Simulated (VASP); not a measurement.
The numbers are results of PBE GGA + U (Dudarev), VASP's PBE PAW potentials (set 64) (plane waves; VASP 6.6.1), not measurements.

Input for VASP

### INCAR
```
ALGO=Normal
EDIFF=1E-6
ENCUT=520
GGA=PE
ISIF=2
ISMEAR=1
LASPH=.TRUE.
LCHARG=.FALSE.
LDAU=.TRUE.
LDAUJ=0 0
LDAUL=2 -1
LDAUPRINT=1
LDAUTYPE=2
LDAUU=5.0 0
LMAXMIX=4
LORBIT=10
LREAL=.FALSE.
LWAVE=.FALSE.
NELM=100
PREC=Accurate
SIGMA=0.1
SYSTEM=TiN
```

### KPOINTS
```
kpoints
0
Gamma
 13 13 13
```

### POSCAR
```
TiN
1
    0.0000000000     2.1624000000     2.1624000000
    2.1624000000     0.0000000000     2.1624000000
    2.1624000000     2.1624000000     0.0000000000
Ti N
1 1
Direct
  0.0000000000   0.0000000000   0.0000000000
  0.5000000000   0.5000000000   0.5000000000
```

POTCAR, in this order: Ti_sv N (PBE.64 set). Program: vasp_std.

What VASP printed:

**OSZICAR**
```
       N       E                     dE             d eps       ncg     rms          rms(c)
DAV:   1     0.148484527225E+03    0.14848E+03   -0.89313E+03  2016   0.166E+03
DAV:   2    -0.837361797730E+01   -0.15686E+03   -0.15091E+03  2096   0.420E+02
DAV:   3    -0.214538472009E+02   -0.13080E+02   -0.12847E+02  2420   0.120E+02
DAV:   4    -0.220610904914E+02   -0.60724E+00   -0.60428E+00  2892   0.251E+01
DAV:   5    -0.220847656375E+02   -0.23675E-01   -0.23671E-01  2528   0.400E+00    0.172E+01
DAV:   6    -0.159638346061E+02    0.61209E+01   -0.34500E+01  2612   0.732E+01    0.573E+00
DAV:   7    -0.158589879455E+02    0.10485E+00   -0.25501E+00  2392   0.188E+01    0.381E+00
DAV:   8    -0.159082893038E+02   -0.49301E-01   -0.11266E+00  2120   0.137E+01    0.345E+00
DAV:   9    -0.158303245437E+02    0.77965E-01   -0.18101E-01  2104   0.631E+00    0.116E+00
DAV:  10    -0.158259314147E+02    0.43931E-02   -0.12626E-01  2144   0.504E+00    0.719E-01
DAV:  11    -0.158216885960E+02    0.42428E-02   -0.18085E-02  2188   0.205E+00    0.833E-02
DAV:  12    -0.158216569886E+02    0.31607E-04   -0.54207E-04  3212   0.317E-01    0.217E-02
DAV:  13    -0.158216610386E+02   -0.40499E-05   -0.31412E-05  2248   0.606E-02    0.123E-02
DAV:  14    -0.158216600226E+02    0.10160E-05   -0.13673E-05  2208   0.544E-02    0.407E-03
DAV:  15    -0.158216599119E+02    0.11069E-06   -0.10829E-06  1336   0.165E-02
   1 F= -.15821660E+02 E0= -.15821612E+02  d E =-.142367E-03
```

OUTCAR:
```
------------------------ aborting loop because EDIFF is reached ----------------------------------------
  FORCE on cell =-STRESS in cart. coord.  units (eV):
  Direction    XX          YY          ZZ          XY          YZ          ZX
  --------------------------------------------------------------------------------------
  Total       -0.0086876     -0.0086876     -0.0086876     -0.0000000      0.0000000      0.0000000
  in kB       -0.6882922     -0.6882922     -0.6882922     -0.0000000      0.0000000      0.0000000
  external PRESSURE =      -0.6882922 kB  Pullay stress =       0.0000000 kB
  volume of cell :       20.22
      direct lattice vectors                 reciprocal lattice vectors
     0.000000000  2.162400000  2.162400000    -0.231224565  0.231224565  0.231224565
     2.162400000  0.000000000  2.162400000     0.231224565 -0.231224565  0.231224565
     2.162400000  2.162400000  0.000000000     0.231224565  0.231224565 -0.231224565
 POSITION                                       TOTAL-FORCE (eV/Angst)
 -----------------------------------------------------------------------------------
      0.00000      0.00000      0.00000        -0.000000      0.000000      0.000000
      2.16240      2.16240      2.16240         0.000000     -0.000000     -0.000000
 -----------------------------------------------------------------------------------
    total drift:                                0.000000     -0.000000     -0.000000
  FREE ENERGIE OF THE ION-ELECTRON SYSTEM (eV)
  ---------------------------------------------------
  free  energy   TOTEN  =       -15.8216599119 eV

  energy  without entropy=      -15.8215175451  energy(sigma->0) =      -15.82161246

 total charge

# of ion       s       p       d       tot
------------------------------------------
    1        2.185   6.218   1.744  10.147
    2        1.238   2.512   0.000   3.751
--------------------------------------------------
tot          3.423   8.731   1.744  13.897
```
(Selected blocks of OUTCAR.)

### OUTCAR
```
 val. band max:       11.5057049899   @ k =  -0.3846   0.3846   0.1538

 cond. band min:      11.5605994547   @ k =   0.1538   0.0000   0.0000


 Fermi energy:        11.5133413710

 k-point     1 :       0.0000    0.0000    0.0000
  band No.  band energies     occupation
      1     -47.9930      2.00000
      2     -23.9717      2.00000
      3     -23.9717      2.00000
      4     -23.9717      2.00000
      5      -5.7994      2.00000
      6       9.0803      2.00000
      7       9.0803      2.00000
      8       9.0803      2.00000
      9      11.0008      2.00000
     10      11.0008      2.00000
     11      11.0008      2.00000
     12      12.1431     -0.00000

 k-point     2 :       0.0769    0.0000    0.0000
  band No.  band energies     occupation
      1     -47.9889      2.00000
      2     -24.0005      2.00000
      3     -23.9743      2.00000
      4     -23.9743      2.00000
      5      -5.6946      2.00000
      6       8.5135      2.00000
      7       8.7238      2.00000
      8       8.7238      2.00000
      9      11.1440      2.00000
     10      11.1440      2.00000
     11      11.2208      2.00028
     12      12.5368     -0.00000

 k-point     3 :       0.1538    0.0000    0.0000
  band No.  band energies     occupation
      1     -47.9778      2.00000
      2     -24.0795      2.00000
      3     -23.9816      2.00000
      4     -23.9816      2.00000
      5      -5.3945      2.00000
      6       7.3449      2.00000
      7       8.0257      2.00000
      8       8.0257      2.00000
      9      11.4610      1.76527
     10      11.4610      1.76526
     11      11.5606      0.29066
     12      13.4339     -0.00000

 k-point     4 :       0.2308    0.0000    0.0000
  band No.  band energies     occupation
      1     -47.9620      2.00000
      2     -24.1892      2.00000
      3     -23.9918      2.00000
      4     -23.9918      2.00000
      5      -4.9415      2.00000
      6       6.0535      2.00000
...
```

The compound is TiN in the rock salt structure. The cell was not relaxed at this level. The run is one of a series of settings (LDAU = .TRUE., LDAUJ = 0 0, LDAUL = 2 -1, LDAUTYPE = 2, LDAUU = 5.0 0 against the base run), some of them coarse on purpose. The electron count is odd and the run is not spin-polarised, which forces a metal.
